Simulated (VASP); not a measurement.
# Nb5Te4 (I4/m) in VASP: single point with r2SCAN

Aim: the single point of Nb5Te4 with r2SCAN.

All numbers are computed with VASP 6.6.1; they aren't measurements. Logs are shortened: lines on timing, memory, paths and dates and some standing lists are left out, and cuts for length are marked.

### 1 The cell of the first run

It takes space group I4/m (No. 87, tetragonal). Conventional cell: a = 10.371 Å, b = 10.371 Å, c = 3.730 Å, α = 90.00°, β = 90.00°, γ = 90.00°. Te (site symmetry m) has 6 Nb at 2.80 to 3.02 Å and 6 Te at 3.73 to 3.79 Å within 3.8 Å. Within 3.9 Å of Nb (site symmetry 4/m) lie 10 Nb at 2.93 to 3.73 Å and 4 Te at 3.02 Å. Nb (site symmetry m) has 5 Te at 2.80 to 2.84 Å and 8 Nb at 2.93 to 3.73 Å within 3.8 Å.

### 2 Single point, r2SCAN

POSCAR reads:

```
Nb5Te4
1.0
    0.0000000000      0.0000001794      3.7302586773
    5.1854071579     -5.1854070682      1.8651295881
    5.1854071579      5.1854070682     -1.8651295881
Te Nb
4 5
Direct
    0.2841700105      0.7795231668      0.3478631877
    0.0636931773      0.6521368123      0.7795231668
    0.7158299895      0.2204768332      0.6521368123
    0.9363068227      0.3478631877      0.2204768332
    0.0000000000      0.0000000000      0.0000000000
    0.3837285728      0.9312839309      0.6987410765
    0.3150125037      0.3012589235      0.9312839309
    0.6162714272      0.0687160691      0.3012589235
    0.6849874963      0.6987410765      0.0687160691
```

INCAR.step1 reads:

```
SYSTEM = Nb5Te4
PREC = Accurate
ENCUT = 520
ISMEAR = -1
SIGMA = 0.0444
LREAL = .False.
LASPH = .True.
NELM = 100
NBANDS = 54
GGA = PE
ALGO = Normal
EDIFF = 1E-4
LWAVE = .True.
LCHARG = .False.
```

INCAR.step2 reads:

```
SYSTEM = Nb5Te4
PREC = Accurate
ENCUT = 520
EDIFF = 1E-6
ISMEAR = -1
SIGMA = 0.0444
LREAL = .False.
LASPH = .True.
NELM = 100
ALGO = Normal
ISIF = 2
LWAVE = .False.
LCHARG = .False.
METAGGA = R2SCAN
LMIXTAU = .True.
NBANDS = 54
ISTART = 1
```

KPOINTS reads:

```
regular mesh
0
Gamma
  5 5 5
  0 0 0
```

Potentials or basis: VASP PAW PBE potentials, release 64 (Te, Nb_sv).

On the command line:

```bash
$ cat potpaw_PBE.64/Te/POTCAR potpaw_PBE.64/Nb_sv/POTCAR > POTCAR
$ cp INCAR.step1 INCAR
$ mpirun -np 1 vasp_std > vasp.out
$ cp INCAR.step2 INCAR
$ mpirun -np 1 vasp_std > vasp.out
```

OUTCAR:

```text
SYSTEM = Nb5Te4
   PREC = Accurate
   ENCUT = 520
   EDIFF = 1E-6
   ISMEAR = -1
   LREAL = .False.
   LASPH = .True.
   NELM = 100
   ISIF = 2
   METAGGA = R2SCAN
   ISTART = 1

 ion  position               nearest neighbor table
   1  0.284  0.780  0.348-   6 2.80   9 2.83   9 2.83   8 2.84   8 2.84   5 3.02
   2  0.064  0.652  0.780-   7 2.80   6 2.83   6 2.83   9 2.84   9 2.84   5 3.02
   3  0.716  0.220  0.652-   8 2.80   7 2.83   7 2.83   6 2.84   6 2.84   5 3.02
   4  0.936  0.348  0.220-   9 2.80   8 2.83   8 2.83   7 2.84   7 2.84   5 3.02
   5  0.000  0.000  0.000-   9 2.93   7 2.93   6 2.93   8 2.93   6 2.93   8 2.93   7 2.93   9 2.93
                             2 3.02   4 3.02   3 3.02   1 3.02
   6  0.384  0.931  0.699-   1 2.80   2 2.83   2 2.83   3 2.84   3 2.84   5 2.93   5 2.93
   7  0.315  0.301  0.931-   2 2.80   3 2.83   3 2.83   4 2.84   4 2.84   5 2.93   5 2.93
   8  0.616  0.069  0.301-   3 2.80   4 2.83   4 2.83   1 2.84   1 2.84   5 2.93   5 2.93
   9  0.685  0.699  0.069-   4 2.80   1 2.83   1 2.83   2 2.84   2 2.84   5 2.93   5 2.93

  LATTYP: Found a body centered tetragonal cell.
 ALAT       =    10.3708143158
 C/A-ratio  =     0.3596881174

  Lattice vectors:

 A1 = (   5.1854071579,  -5.1854072476,  -1.8651290892)
 A2 = (  -5.1854071579,   5.1854070682,  -1.8651295881)
 A3 = (   5.1854071579,   5.1854072476,   1.8651290892)

Analysis of symmetry for initial positions (statically):
=====================================================================
 Subroutine PRICEL returns:
 Original cell was already a primitive cell.

 Routine SETGRP: Setting up the symmetry group for a
 body centered tetragonal supercell.

 Subroutine GETGRP returns: Found  8 space group operations
 (whereof  8 operations were pure point group operations)
 out of a pool of 16 trial point group operations.

The static configuration has the point symmetry C_4h.

Analysis of symmetry for dynamics (positions and initial velocities):
=====================================================================
 Subroutine PRICEL returns:
 Original cell was already a primitive cell.

 Routine SETGRP: Setting up the symmetry group for a
 body centered tetragonal supercell.

 Subroutine GETGRP returns: Found  8 space group operations
 (whereof  8 operations were pure point group operations)
 out of a pool of 16 trial point group operations.

The dynamic configuration has the point symmetry C_4h.

 Subroutine INISYM returns: Found  8 space group operations
 (whereof  8 operations are pure point group operations),
 and found     1 'primitive' translations

----------------------------------------------------------------------------------------

                                     Primitive cell

  volume of cell :     200.6017

  direct lattice vectors                    reciprocal lattice vectors
     0.000000000  0.000000179  3.730258677     0.000000000  0.096424456  0.268077919
     5.185407158 -5.185407068  1.865129588     0.096424444 -0.096424444  0.000000005
     5.185407158  5.185407068 -1.865129588     0.096424444  0.096424444 -0.000000005

  length of vectors
     3.730258677  7.566743172  7.566743172     0.284891991  0.136364756  0.136364756

  position of ions in fractional coordinates (direct lattice)
     0.284170010  0.779523167  0.347863188
     0.063693177  0.652136812  0.779523167
     0.715829990  0.220476833  0.652136812
     0.936306823  0.347863188  0.220476833
     0.000000000  0.000000000  0.000000000
     0.383728573  0.931283931  0.698741076
     0.315012504  0.301258924  0.931283931
     0.616271427  0.068716069  0.301258924
     0.684987496  0.698741076  0.068716069

  ion indices of the primitive-cell ions
   primitive index   ion index
                 1           1
                 2           2
                 3           3
                 4           4
                 5           5
                 6           6
                 7           7
                 8           8
                 9           9

----------------------------------------------------------------------------------------

 KPOINTS: regular mesh

Automatic generation of k-mesh.
 Grid dimensions read from file:
 generate k-points for:    5    5    5

 Generating k-lattice:

  Cartesian coordinates                     Fractional coordinates (reciprocal lattice)
     0.000000000  0.019284891  0.053615584     0.200000000  0.000000000 -0.000000000
     0.019284889 -0.019284889  0.000000001     0.000000000  0.200000000  0.000000000
     0.019284889  0.019284889 -0.000000001     0.000000000  0.000000000  0.200000000

  Length of vectors
     0.056978398  0.027272951  0.027272951

  Shift w.r.t. Gamma in fractional coordinates (k-lattice)
     0.000000000  0.000000000  0.000000000

 Subroutine IBZKPT returns following result:
 ===========================================

 Found     21 irreducible k-points:

 Following reciprocal coordinates:
            Coordinates               Weight
  0.000000  0.000000  0.000000      1.000000
  0.200000 -0.000000  0.000000      8.000000
  0.400000 -0.000000  0.000000      8.000000
 -0.000000  0.200000 -0.000000      4.000000
  0.400000  0.200000  0.000000      8.000000
 -0.400000  0.200000 -0.000000      8.000000
[... 13 lines left out ...]
  0.000000  0.400000  0.400000      4.000000
  0.200000 -0.400000  0.400000      2.000000
   k-points           NKPTS =     21   k-points in BZ     NKDIM =     21   number of bands    NBANDS=     54
   number of dos      NEDOS =    301   number of ions     NIONS =      9
   total plane-waves  NPLWV =  87808
   dimension x,y,z NGX =    28 NGY =   56 NGZ =   56
   dimension x,y,z NGXF=    56 NGYF=  112 NGZF=  112
   ions per type =               4   5
   NGX,Y,Z   is equivalent  to a cutoff of  12.48, 12.30, 12.30 a.u.
   NGXF,Y,Z  is equivalent  to a cutoff of  24.96, 24.61, 24.61 a.u.
 SYSTEM =  Nb5Te4
   PREC   = accura    normal or accurate (medium, high low for compatibility)
   ISTART =      1    job   : 0-new  1-cont  2-samecut
   ICHARG =      0    charge: 1-file 2-atom 10-const
   ISPIN  =      1    spin polarized calculation?
   LNONCOLLINEAR =      F non collinear calculations
   LSORBIT =      F    spin-orbit coupling
   LASPH  =      T    aspherical Exc in radial PAW
   ENCUT  =  520.0 eV  38.22 Ry    6.18 a.u.   6.94 14.07 14.07*2*pi/ulx,y,z
   NELM   =    100;   NELMIN=  2; NELMDL=  0     # of ELM steps
   EDIFF  = 0.1E-05   stopping-criterion for ELM
   LREAL  =      F    real-space projection
   EDIFFG = 0.1E-04   stopping-criterion for IOM
   NSW    =      0    number of steps for IOM
   IBRION =     -1    ionic relax: 0-MD 1-quasi-New 2-CG
   NFREE  =      0    steps in history (QN), initial steepest desc. (CG)
   ISIF   =      2    stress and relaxation
   ISYM   =      2    0-nonsym 1-usesym 2-fastsym
   POTIM  = 0.5000    time-step for ionic-motion
   TEBEG  =    0.0;   TEEND  =   0.0 temperature during run
   PSTRESS=    0.0 pullay stress
   NELECT =      89.0000    total number of electrons
   NUPDOWN=      -1.0000    fix difference up-down
   EMIN   =  10.00;   EMAX   =-10.00  energy-range for DOS
   EFERMI =   0.00;   METHOD = LEGACY
   ISMEAR =    -1;   SIGMA  =   0.04  broadening in eV -4-tet -1-fermi 0-gaus
   EFERMI_NEDOS =   21; number of points for ismear=-14 and -15
   IALGO  =     38    algorithm
   IMIX   =      4    mixing-type and parameters
     AMIX     =   0.40;   BMIX     =  1.00
     AMIX_MAG =   1.60;   BMIX_MAG =  1.00
  volume/ion in A,a.u.               =      22.29       150.41
  Fermi-wavevector in a.u.,A,eV,Ry     =   1.248609  2.359530 21.211830  1.559026
  Thomas-Fermi vector in A             =   2.382688
   LORBIT       =      0    0 simple, 1 ext, 2 COOP (PROOUT), +10 PAW based schemes
   METAGGA = R2SCAN    functional components
   LHFCALC =     F    Hartree Fock is set to
   AEXX    =    0.0000 exact exchange contribution
   IVDW    =     0    specifies the selected vdW correction
   LEPSILON=     F    determine dielectric tensor
   LRPA    =     F    only Hartree local field effects (RPA)
 non-spin polarized calculation
  energy-cutoff  :      520.00
  volume of cell :      200.60
 maximum number of plane-waves:      5429
   NGX = 13   NGY = 29   NGZ = 29

 number of electron      88.9999999 magnetization

 Free energy of the ion-electron system (eV)
  ---------------------------------------------------
  ext. energy  EPLUGINS =         0.00000000
  ---------------------------------------------------
  free energy    TOTEN  =      -229.92546523 eV

  energy without entropy =     -229.90106531  energy(sigma->0) =     -229.91326527

 E-fermi :  10.4142     XC(G=0): -11.8430

 val. band max:       10.3865763408   @ k =   0.2000  -0.4000   0.4000
 cond. band min:      10.4148716282   @ k =   0.0000   0.2000   0.2000
 fundamental gap:      0.0282952875
 Fermi energy:        10.4142422765

 k-point     1 :       0.0000    0.0000    0.0000
  band No.  band energies     occupation
      1     -46.8343      2.00000
      2     -46.7942      2.00000
      3     -46.7942      2.00000
      4     -46.7856      2.00000
      5     -46.4040      2.00000
      6     -22.4030      2.00000
[... 46 lines left out ...]
     53      12.0336      0.00000
     54      12.5262      0.00000

 k-point     2 :       0.2000   -0.0000    0.0000
  band No.  band energies     occupation
      1     -46.8257      2.00000
      2     -46.7940      2.00000
      3     -46.7937      2.00000
      4     -46.7826      2.00000
      5     -46.4086      2.00000
      6     -22.4260      2.00000
[... 46 lines left out ...]
     53      12.3943      0.00000
     54      12.4499      0.00000

 k-point     3 :       0.4000   -0.0000    0.0000
  band No.  band energies     occupation
      1     -46.8112      2.00000
      2     -46.7931      2.00000
      3     -46.7930      2.00000
      4     -46.7783      2.00000
      5     -46.4165      2.00000
      6     -22.4763      2.00000
[... 46 lines left out ...]
     53      12.4339      0.00000
     54      12.6452      0.00000
[... 913 lines left out ...]
 k-point    20 :       0.0000    0.4000    0.4000
  band No.  band energies     occupation
      1     -46.8283      2.00000
      2     -46.8008      2.00000
      3     -46.8005      2.00000
      4     -46.7790      2.00000
      5     -46.4037      2.00000
      6     -22.4233      2.00000
[... 46 lines left out ...]
     53      12.2741      0.00000
     54      12.3273      0.00000

 k-point    21 :       0.2000   -0.4000    0.4000
  band No.  band energies     occupation
      1     -46.8206      2.00000
      2     -46.7990      2.00000
      3     -46.7990      2.00000
      4     -46.7777      2.00000
      5     -46.4085      2.00000
      6     -22.4134      2.00000
[... 46 lines left out ...]
     53      12.4398      0.00000
     54      12.8137      0.00000

------------------------ aborting loop because EDIFF is reached ----------------------------------------

  FORCE on cell =-STRESS in cart. coord.  units (eV):
  Direction    XX          YY          ZZ          XY          YZ          ZX
  --------------------------------------------------------------------------------------
  -------------------------------------------------------------------------------------
  Total       -0.1393725     -0.1393725     -0.1846348      0.0000005     -0.0000000      0.0000000
  in kB       -1.1131482     -1.1131482     -1.4746520      0.0000041     -0.0000000      0.0000000
  external PRESSURE =      -1.2336495 kB  Pullay stress =       0.0000000 kB

 VOLUME and BASIS-vectors are now :
 -----------------------------------------------------------------------------
  energy-cutoff  :      520.00
  volume of cell :      200.60
      direct lattice vectors                 reciprocal lattice vectors
     0.000000000  0.000000179  3.730258677     0.000000000  0.096424456  0.268077919
     5.185407158 -5.185407068  1.865129588     0.096424444 -0.096424444  0.000000005
     5.185407158  5.185407068 -1.865129588     0.096424444  0.096424444 -0.000000005

 POSITION                                       TOTAL-FORCE (eV/Angst)
 -----------------------------------------------------------------------------------
      5.84596     -2.23833      1.86513         0.002222     -0.001337      0.000000
      7.42374      0.66055     -0.00000         0.001337      0.002222     -0.000000
      4.52486      2.23833      1.86513        -0.002222      0.001337     -0.000000
      2.94707     -0.66055      3.73026        -0.001337     -0.002222      0.000000
      0.00000      0.00000      0.00000        -0.000000      0.000000     -0.000000
      8.45234     -1.20583      1.86513        -0.010640      0.007403     -0.000000
      6.39124      3.26694     -0.00000        -0.007403     -0.010640      0.000000
      1.91847      1.20583      1.86513         0.010640     -0.007403      0.000000
      3.97958     -3.26694      3.73026         0.007403      0.010640     -0.000000
 -----------------------------------------------------------------------------------
    total drift:                                0.000000      0.000000     -0.000000

  FREE ENERGIE OF THE ION-ELECTRON SYSTEM (eV)
  ---------------------------------------------------
  free  energy   TOTEN  =      -229.9254652297 eV

  energy  without entropy=     -229.9010653141  energy(sigma->0) =     -229.91326527
```

Wall time 28 min (1 thread of Intel Xeon 8259CL, shared host); peak memory 0.42 GiB.

What came out:

```
Free energy            : -229.9255 eV
Pressure               : -0.1 GPa
Largest force          : 0.013 eV/Å
Band gap on the k mesh : zero (an odd number of electrons rules out a gap without spin polarisation)
```

Forces on the atoms (eV/Å):
```
Te   0.002 -0.001  0.000
Te   0.001  0.002  0.000
Te  -0.002  0.001  0.000
Te  -0.001 -0.002  0.000
Nb   0.000  0.000  0.000
Nb  -0.011  0.007  0.000
Nb  -0.007 -0.011  0.000
Nb   0.011 -0.007  0.000
Nb   0.007  0.011  0.000
```

Levels at points of the mesh, in eV from the Fermi level:
| k point | band 43 | band 44 | band 45 | band 46 | band 47 | band 48 |
| --- | --- | --- | --- | --- | --- | --- |
| (0.00, 0.00, 0.00) | -1.77 | -0.94 | 0.26 | 0.94 | 1.00 | 1.10 |

Caveat: the PAW data sets were made with another functional, which shifts forces and pressure a little; spin-orbit coupling is left out, which moves the levels of the heavy elements.
